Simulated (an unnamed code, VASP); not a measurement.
## AlGaAs2 (GaAs/AlAs (001) superlattice, 8 and 8 atomic planes, on GaAs) in two plane-wave programs

Aim: how closely do two programs agree when they are given the same cell, functional and k mesh? Of the first pair: The structure shown is the start of the unnamed-code relaxation below; VASP solves that cell, so the two are compared at the walk's first step.

Calculated with the unnamed code; plane waves, with VASP 6.6.1 beside it; PBE.

**1. The starting structure**

The cell holds 64 atoms: 16 Ga, 32 As and 16 Al. Cell: a = 8.118 Å, b = 8.118 Å, c = 22.960 Å, α = 90.0°, β = 90.0°, γ = 90.0°. It derives from GaAs. Diamond or zinc-blende (001) planes, four atoms a plane, in-plane lattice constant that of GaAs (5.74 A); 8 planes of GaAs and 8 of AlAs, plane spacings from the elastic response (2 C12/C11 taken as 0.9); (so at first; earlier steps may have moved the atoms), displaced by a Gaussian of 0.015 A. Lattice constants are starting values near those of PBE. The structure's axis is c.

**2. The unnamed code: relaxation, PBE**

The unnamed code runs on its default PAW (the set named soft_2) files.

The two programs are compared at the cell with which this relaxation starts, whose forces are those of its first step.

input.yaml reads:

```yaml
crystal:
  lattice:
    - [8.11759, 0.0, 0.0]
    - [0.0, 8.11759, 0.0]
    - [0.0, 0.0, 22.96]
  atoms:
    - { symbol: Ga, position: [0.00017, 0.00202, 0.99873] }
    - { symbol: As, position: [0.24744, 0.99576, 0.06428] }
    - { symbol: Ga, position: [0.25319, 0.25407, 0.12593] }
    - { symbol: As, position: [0.5018, 0.24781, 0.18937] }
    - { symbol: Ga, position: [0.24792, 0.74877, 0.12517] }
    - { symbol: As, position: [0.49854, 0.75159, 0.18797] }
    - { symbol: Ga, position: [0.49988, 0.99961, 0.00088] }
    - { symbol: As, position: [0.74888, 0.99968, 0.06298] }
    - { symbol: Ga, position: [0.99696, 0.99911, 0.25118] }
    - { symbol: As, position: [0.25215, 0.0003, 0.31309] }
    - { symbol: Ga, position: [0.25267, 0.24959, 0.37626] }
    - { symbol: As, position: [0.50034, 0.24988, 0.43859] }
    - { symbol: Ga, position: [0.25088, 0.74785, 0.37591] }
    - { symbol: As, position: [0.49925, 0.74827, 0.439] }
    - { symbol: Ga, position: [0.50027, 0.00014, 0.25073] }
    - { symbol: As, position: [0.75102, 0.00315, 0.31419] }
    - { symbol: Al, position: [0.99421, 0.00211, 0.50023] }
    - { symbol: As, position: [0.24671, 0.00024, 0.56286] }
    - { symbol: Al, position: [0.25287, 0.25129, 0.6255] }
    - { symbol: As, position: [0.49696, 0.25061, 0.68913] }
    - { symbol: Al, position: [0.25018, 0.75347, 0.62638] }
    - { symbol: As, position: [0.50148, 0.74943, 0.68857] }
    - { symbol: Al, position: [0.49958, 0.99652, 0.50306] }
    - { symbol: As, position: [0.74973, 0.00021, 0.56461] }
    - { symbol: Al, position: [0.0002, 0.0004, 0.7509] }
    - { symbol: As, position: [0.24787, 0.00282, 0.81315] }
    - { symbol: Al, position: [0.24887, 0.25172, 0.87544] }
    - { symbol: As, position: [0.49824, 0.25028, 0.9375] }
    - { symbol: Al, position: [0.25062, 0.75069, 0.87567] }
    - { symbol: As, position: [0.49778, 0.75, 0.9369] }
    - { symbol: Al, position: [0.50092, 0.99754, 0.74919] }
    - { symbol: As, position: [0.74919, 0.0047, 0.81367] }
    - { symbol: Ga, position: [0.50016, 0.50459, 0.99987] }
    - { symbol: As, position: [0.74966, 0.50158, 0.06291] }
    - { symbol: Ga, position: [0.74987, 0.74913, 0.12537] }
    - { symbol: As, position: [0.00195, 0.74758, 0.18768] }
    - { symbol: Ga, position: [0.75248, 0.25468, 0.12421] }
    - { symbol: As, position: [0.00075, 0.25302, 0.18798] }
    - { symbol: Ga, position: [0.99893, 0.5023, 0.99964] }
    - { symbol: As, position: [0.24866, 0.49894, 0.0618] }
    - { symbol: Ga, position: [0.49557, 0.50213, 0.25193] }
    - { symbol: As, position: [0.75041, 0.49963, 0.31386] }
    - { symbol: Ga, position: [0.74966, 0.74677, 0.37545] }
    - { symbol: As, position: [0.00078, 0.74928, 0.43793] }
    - { symbol: Ga, position: [0.74734, 0.25175, 0.37524] }
    - { symbol: As, position: [0.0021, 0.2509, 0.43829] }
    - { symbol: Ga, position: [0.99941, 0.50029, 0.25106] }
    - { symbol: As, position: [0.25047, 0.50264, 0.31414] }
    - { symbol: Al, position: [0.49906, 0.49968, 0.50085] }
    - { symbol: As, position: [0.74903, 0.50014, 0.56221] }
    - { symbol: Al, position: [0.75018, 0.74991, 0.62587] }
    - { symbol: As, position: [0.99759, 0.74894, 0.68783] }
    - { symbol: Al, position: [0.74989, 0.2455, 0.62582] }
    - { symbol: As, position: [0.00087, 0.24836, 0.68771] }
    - { symbol: Al, position: [0.00136, 0.50488, 0.50185] }
    - { symbol: As, position: [0.25122, 0.50009, 0.56424] }
    - { symbol: Al, position: [0.5011, 0.49828, 0.75087] }
    - { symbol: As, position: [0.7517, 0.49868, 0.81316] }
    - { symbol: Al, position: [0.75232, 0.7518, 0.87519] }
    - { symbol: As, position: [0.00382, 0.75191, 0.93734] }
    - { symbol: Al, position: [0.74636, 0.2494, 0.87529] }
    - { symbol: As, position: [0.9993, 0.25005, 0.93857] }
    - { symbol: Al, position: [0.00151, 0.50249, 0.74972] }
    - { symbol: As, position: [0.25002, 0.50246, 0.81237] }
kpoints:
  mp_grid: { grid: [2, 2, 1] }
hamiltonian:
  xc: pbe
scf:
  occupations: { method: fermi_dirac, width: 0.025 }
output:
  forces: true
relax:
  f_tol: 0.04
  max_steps: 150
  cell: { fix: [a, b, alpha, beta, gamma] }
```

Run with:

```sh
$ dft run input.yaml --threads 4 --pin off --max-ram 8192MiB --backend cpu --events-out ev --progress --plain --runs-dir out
```

Numbers of over 12 decimals in the logs are rounded to 6 here.

What it wrote:

```text
Engine: dft, aarch64-unknown-linux-gnu
Pseudopotentials: kind: paw
Pseudopotential: Ga, paw, valence charge 13, recommended cutoff 420 eV (normal), Ga.paw
Pseudopotential: As, paw, valence charge 15, recommended cutoff 420 eV (normal), As.paw
Pseudopotential: Al, paw, valence charge 3, recommended cutoff 420 eV (normal), Al.paw
Functional definition: PBE
  parameter kappa = 0.804
  parameter beta = 0.066725
  exchange = pbe_x(kappa = kappa, mu = beta*pi^2/3)
  correlation = pbe_c(beta = beta)
Crystal: 64 atoms, lattice volume = 1512.955 Å³
Basis set: ecut = 420 eV, 29461 PW (Γ), exchange–correlation on 120×120×320 points (8 copies of the dense FFT grid, shifted against one another)
Bands: 442, of which v1, the nominal top of the filled ones, is band 368 counted from 1 (367 counted from 0)
Symmetry: 1 space group operations
Space group: P1 (ITA 1), of the structure as read, at distance tolerance 1.1e-4 Å
k-points: 4
Non-local potential: Ga, projectors of the file, l = 0: 2, l = 1: 2, l = 2: 3, l = 3: 1
Non-local potential: As, projectors of the file, l = 0: 2, l = 1: 2, l = 2: 3, l = 3: 1
Non-local potential: Al, projectors of the file, l = 0: 2, l = 1: 2, l = 2: 1
PAW form: soft (Blöchl's): semilocal exchange-correlation on the pseudo side does not see the compensation charge
PAW one-centre angular grid: Ga, 590 points (default); XC on 64 Gauss nodes
PAW one-centre angular grid: As, 590 points (default); XC on 64 Gauss nodes
PAW one-centre angular grid: Al, 110 points (default); XC on 64 Gauss nodes
Initial density: superposition of atomic densities (neutral atoms: chi_scale 0, normalization atom), corrected by the library's trained network
Initial wavefunctions: pseudopotential atomic-orbital guess
Functional: x = pbe(κ = 0.804, μ = 0.219515), c = pbe(β = 0.066725)
SCF iter   1: F=—  HF=-224549.775045 eV  |F-HF|=—  |Δ(HF+E_count)|=         —  Δρ=1.47e-3  dr2=7.49e-2  ethr=1.77e-3  ⟨swp⟩=6.2  Hψ=6681  notcnv=0  defer=20
preconditioner: auto → Resta (q_TF=auto, 2.420 Å⁻¹)  ε∞=3.5  [insulator: Δε(μ)=0.775 eV  Ē_g=12.218 eV  σ=0.025 eV  W_gap=1.00  n_scr=348 (ndim 8)  ℏωp=19.5 eV  f_vac=0.047  D(μ)=0.00/eV (n_scr^D=0)  ε∞_Penn≈3.5]
SCF iter   2: F=—  HF=-224549.745593 eV  |F-HF|=—  |Δ(HF+E_count)|=   2.95e-2  Δρ=7.74e-4  dr2=1.66e-2  ethr=1.02e-5  ⟨swp⟩=2.0  Hψ=2858  notcnv=0  defer=195
SCF iter   3: F=—  HF=-224549.744111 eV  |F-HF|=—  |Δ(HF+E_count)|=   1.48e-3  Δρ=4.08e-4  dr2=4.54e-3  ethr=2.25e-6  ⟨swp⟩=2.0  Hψ=2329  notcnv=0  defer=195
SCF iter   4: F=—  HF=-224549.744307 eV  |F-HF|=—  |Δ(HF+E_count)|=   1.96e-4  Δρ=1.11e-4  dr2=3.08e-4  ethr=6.16e-7  ⟨swp⟩=2.0  Hψ=1952  notcnv=0  defer=195
SCF iter   5: F=—  HF=-224549.744526 eV  |F-HF|=—  |Δ(HF+E_count)|=   2.19e-4  Δρ=4.65e-5  dr2=8.30e-5  ethr=4.19e-8  ⟨swp⟩=2.0  Hψ=2865  notcnv=0  defer=195
SCF iter   6: F=—  HF=-224549.744654 eV  |F-HF|=—  |Δ(HF+E_count)|=   1.28e-4  Δρ=2.25e-5  dr2=1.40e-5  ethr=1.13e-8  ⟨swp⟩=2.0  Hψ=2934  notcnv=0  defer=198
SCF iter   7: F=—  HF=-224549.744665 eV  |F-HF|=—  |Δ(HF+E_count)|=   1.10e-5  Δρ=7.96e-6  dr2=1.53e-6  ethr=1.90e-9  ⟨swp⟩=2.0  Hψ=2329  notcnv=0  defer=198
SCF iter   8: F=—  HF=-224549.744667 eV  |F-HF|=—  |Δ(HF+E_count)|=   2.02e-6  Δρ=2.92e-6  dr2=1.79e-7  ethr=2.08e-10  ⟨swp⟩=2.0  Hψ=2873  notcnv=0  defer=198
SCF iter   9: F=-224549.744667 eV  HF=-224549.744667 eV  |F-HF|=1.46e-10  |Δ(HF+E_count)|=   2.94e-7  Δρ=9.56e-7  dr2=3.28e-8  ethr=1.36e-11  ⟨swp⟩=4.0  Hψ=5739  notcnv=0
SCF 1 converged in 9 iterations: F = -224549.744667 eV  dr2 = 3.28e-8
  greatest PAW one-centre occupation: 0.999 electrons in one spin orbital (limit 2), on the As atom at site 3 (counted from 0), in its partial waves of l = 2
relax step   1: F+E_penalty+E_count = -224549.74466709 eV  Δ(F+E_penalty+E_count) = +0.000e0 eV  max|allowed force component| = 5.067e-1 eV/Å  Δτ_max = 0.0000 Å  P = -0.011 GPa  Ω = 1512.955 Å³  fix = [a, b, alpha, beta, gamma]  reactions: a +0.215, b +0.381 GPa; alpha +0.047, beta +0.003, gamma +0.002 GPa/rad  (9 SCF iters, dr2 threshold 1.00e-7 eV, accepted)
Crystal: 64 atoms, lattice volume = 1499.970 Å³
Basis set: ecut = 420 eV, 29325 PW (Γ), exchange–correlation on 120×120×320 points (8 copies of the dense FFT grid, shifted against one another)
Initial density: handed on by an earlier stage of this run
Initial wavefunctions: those handed on with the density
iter 1 solved again at ethr=9.19e-6 eV; its pass at ethr=3.10e-3 eV (dr2=6.77e-2 eV) is discarded
SCF iter   1: F=—  HF=-224549.981278 eV  |F-HF|=—  |Δ(HF+E_count)|=         —  Δρ=2.84e-3  dr2=6.78e-2  ethr=9.19e-6  ⟨swp⟩=3.8  Hψ=7893  notcnv=0
preconditioner: auto → Resta (q_TF=auto, 2.423 Å⁻¹)  ε∞=3.5  [insulator: Δε(μ)=0.884 eV  Ē_g=12.275 eV  σ=0.025 eV  W_gap=1.00  n_scr=348 (ndim 8)  ℏωp=19.6 eV  f_vac=0.039  D(μ)=0.00/eV (n_scr^D=0)  ε∞_Penn≈3.5]
[...]
atom  12  As    -0.00384919    -0.00019535    -0.00403311
  atom  13  Ga    -0.00052083     0.00217154     0.00091152
  atom  14  As    -0.00254826     0.00049406    -0.00041630
  atom  15  Ga     0.00359614    -0.00181450     0.00307826
  atom  16  As    -0.00203491    -0.00173418    -0.00198571
  atom  17  Al     0.00072620    -0.00273761    -0.00080383
  atom  18  As     0.00502209     0.00362608     0.00312085
  atom  19  Al    -0.00250369     0.00026096     0.00011483
  atom  20  As    -0.00076504    -0.00368421    -0.00393107
  atom  21  Al    -0.00235073    -0.00012446    -0.00121287
  atom  22  As     0.00116612     0.00049376    -0.00065933
  atom  23  Al    -0.00205130     0.00019886    -0.00022982
  atom  24  As     0.00081495     0.00381493    -0.00015529
  atom  25  Al    -0.00060872     0.00044135    -0.00051158
  atom  26  As    -0.00008759    -0.00075181     0.00079648
  atom  27  Al     0.00056098     0.00087521     0.00152418
  atom  28  As     0.00216279     0.00093096    -0.00171292
  atom  29  Al     0.00047149    -0.00019675    -0.00025713
  atom  30  As    -0.00270635    -0.00141823     0.00017514
  atom  31  Al    -0.00106224     0.00175097     0.00299346
  atom  32  As     0.00134828    -0.00316477    -0.00324884
  atom  33  Ga    -0.00138166     0.00238893     0.00106305
  atom  34  As     0.00236105     0.00154200    -0.00243917
  atom  35  Ga    -0.00010255     0.00095888    -0.00095537
[...]
atom  57  Al     0.00173153    -0.00133426     0.00261118
  atom  58  As    -0.00114573    -0.00235956    -0.00085961
  atom  59  Al    -0.00112766     0.00089912     0.00200581
  atom  60  As     0.00021137     0.00227448     0.00079812
  atom  61  Al    -0.00069960    -0.00059010    -0.00061705
  atom  62  As     0.00258624     0.00142933     0.00030584
  atom  63  Al    -0.00321334    -0.00082909    -0.00062522
  atom  64  As     0.00116641    -0.00312218     0.00025315
  max |Σ_I F_I| component: 1.40e-6 eV/Å
--- Stress (GPa, compression-positive) ---
        0.564919      -0.000001      -0.000425
       -0.000001       0.567603      -0.000476
       -0.000425      -0.000476       0.001669
  P = ⅓ Tr σ = 0.3781 GPa (3.781 kbar)
--- Relaxed structure (3 steps of the walk, 3 accepted, 1 SCFs on fresh bases) ---
  F+E_penalty+E_count = -224549.98496230 eV   max|allowed force component| = 7.271e-3 eV/Å   (the final SCF, on the basis selected at the relaxed cell)
  cell:  # Å, volume = 1503.0122 Å³
    - [8.11759, 0, 0]
    - [0, 8.11759, 0]
    - [0, 0, 22.809106]
  atoms:
    - { symbol: Ga, position: [-0.000115172, 0.000433295, 1.000250] }
    - { symbol: As, position: [0.249819, 1.000453, 0.062929] }
    - { symbol: Ga, position: [0.250205, 0.250457, 0.125589] }
    - { symbol: As, position: [0.500191, 0.250460, 0.188215] }
    - { symbol: Ga, position: [0.249862, 0.750484, 0.125525] }
    - { symbol: As, position: [0.499896, 0.750387, 0.188148] }
    - { symbol: Ga, position: [0.499906, 1.000418, 0.00033592] }
    - { symbol: As, position: [0.749947, 1.000304, 0.062956] }
    - { symbol: Ga, position: [0.999720, 1.000331, 0.250848] }
    - { symbol: As, position: [0.249878, 0.000391021, 0.313421] }
    - { symbol: Ga, position: [0.249914, 0.250234, 0.376126] }
    - { symbol: As, position: [0.499987, 0.250307, 0.439045] }
    - { symbol: Ga, position: [0.249967, 0.750312, 0.376019] }
    - { symbol: As, position: [0.499935, 0.750341, 0.438997] }
    - { symbol: Ga, position: [0.499818, 0.000400748, 0.250777] }
    - { symbol: As, position: [0.749787, 0.000274206, 0.313456] }
    - { symbol: Al, position: [0.999704, 0.000677784, 0.501041] }
    - { symbol: As, position: [0.249688, 0.000371446, 0.563394] }
    - { symbol: Al, position: [0.249873, 0.250380, 0.625789] }
    - { symbol: As, position: [0.499842, 0.250597, 0.688199] }
    - { symbol: Al, position: [0.249745, 0.750452, 0.625806] }
    - { symbol: As, position: [0.499765, 0.750538, 0.688164] }
    - { symbol: Al, position: [0.499804, 1.000295, 0.501071] }
    - { symbol: As, position: [0.749761, 0.00036089, 0.563432] }
    - { symbol: Al, position: [-0.000229916, 0.000443676, 0.750565] }
    - { symbol: As, position: [0.249833, 0.000484621, 0.812905] }
    - { symbol: Al, position: [0.249734, 0.250472, 0.875265] }
    - { symbol: As, position: [0.499694, 0.250370, 0.937346] }
    - { symbol: Al, position: [0.249928, 0.750552, 0.875315] }
    - { symbol: As, position: [0.499997, 0.750495, 0.937334] }
    - { symbol: Al, position: [0.499872, 1.000514, 0.750539] }
    - { symbol: As, position: [0.749795, 0.00061086, 0.812957] }
    - { symbol: Ga, position: [0.499824, 0.500401, 1.000251] }
    - { symbol: As, position: [0.749781, 0.500411, 0.062913] }
    - { symbol: Ga, position: [0.749951, 0.750318, 0.125568] }
    - { symbol: As, position: [-7.65734915662226e-5, 0.750342, 0.188184] }
    - { symbol: Ga, position: [0.750054, 0.250486, 0.125504] }
    - { symbol: As, position: [6.566078432068779e-5, 0.250232, 0.188154] }
    - { symbol: Ga, position: [0.999845, 0.500337, 1.000332] }
    - { symbol: As, position: [0.249898, 0.500394, 0.062921] }
    - { symbol: Ga, position: [0.499673, 0.500494, 0.250836] }
    - { symbol: As, position: [0.749816, 0.500361, 0.313409] }
    - { symbol: Ga, position: [0.749987, 0.750219, 0.376085] }
    - { symbol: As, position: [2.5383863216191893e-5, 0.750619, 0.439018] }
    - { symbol: Ga, position: [0.749889, 0.250331, 0.376018] }
    - { symbol: As, position: [-0.000195363, 0.250720, 0.439032] }
    - { symbol: Ga, position: [0.999743, 0.500255, 0.250769] }
    - { symbol: As, position: [0.249714, 0.500234, 0.313447] }
    - { symbol: Al, position: [0.499715, 0.500379, 0.501028] }
    - { symbol: As, position: [0.749706, 0.500443, 0.563395] }
    - { symbol: Al, position: [0.749772, 0.750400, 0.625786] }
    - { symbol: As, position: [0.999707, 0.750404, 0.688188] }
    - { symbol: Al, position: [0.749771, 0.250440, 0.625774] }
    - { symbol: As, position: [-0.000207752, 0.250406, 0.688162] }
    - { symbol: Al, position: [-0.000181154, 0.500657, 0.501085] }
    - { symbol: As, position: [0.249793, 0.500444, 0.563430] }
    - { symbol: Al, position: [0.499796, 0.500610, 0.750558] }
    - { symbol: As, position: [0.749855, 0.500569, 0.812917] }
    - { symbol: Al, position: [0.749968, 0.750527, 0.875276] }
    - { symbol: As, position: [-7.503092856238496e-5, 0.750335, 0.937346] }
    - { symbol: Al, position: [0.749701, 0.250612, 0.875307] }
    - { symbol: As, position: [0.999728, 0.250442, 0.937321] }
    - { symbol: Al, position: [-0.000100821, 0.500412, 0.750557] }
    - { symbol: As, position: [0.249839, 0.500576, 0.812942] }
```

Run time: 5.6 min. Hardware: 4 threads of Arm Neoverse V1, shared host; peak memory 4.2 GiB.

Reading the cycles: dr2 is the Hartree energy of the density residual (eV), the measure of convergence; HF is the Harris–Foulkes estimate of the energy, which meets the free energy F at convergence.

(Continued in part 2 of 2.)

[Lines on the potential files, build, host, timing and source positions are cut from VASP's logs without a mark.]

[Logs are printed without paths, hosts, clocks, repeated set-up lines and the standing remarks that a program may print on its own settings, such as how far it seeks lower states.]

[Hosts, paths, dates, database ids (printed as entryN), source tags and the programs' standing remarks are cut or masked in the printed files.]

[VASP runs that did not converge can be left out without a line of their own.]
